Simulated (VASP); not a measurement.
Given:

```xyz
3
Lattice="0.0000 2.9971 2.9971 2.9971 0.0000 2.9971 2.9971 2.9971 0.0000" Properties=species:S:1:pos:R:3 pbc="T T T"
Pb     2.9971     5.9941     2.9971
F      1.4985     1.4985     1.4985
F      4.4956     4.4956     4.5956
```

Level of theory: PBE GGA, VASP's PBE PAW potentials (set 64) (plane waves; VASP). Numerical set-up: 600 eV cut-off, 6×6×6 Γ-centred mesh, Gaussian smearing of 0.050 eV, potentials Pb_d F.

**Question.** Give the force on each atom (eV/Å).

**Answer.** 
```csv
atom,Fx,Fy,Fz
Pb1,0.000,0.000,0.058
F2,0.000,0.000,0.172
F3,0.000,0.000,-0.230
```

**Question.** Give the stress tensor in GPa (positive for a compressed cell).

**Answer.** 
```
0.09  0.67  0.00
0.67  0.09  0.00
0.00  0.00  0.19
```
The pressure is its mean diagonal, 0.12 GPa.

The compound is PbF2 in the fluorite structure, the β form. This cell was strained or had an atom moved on purpose.
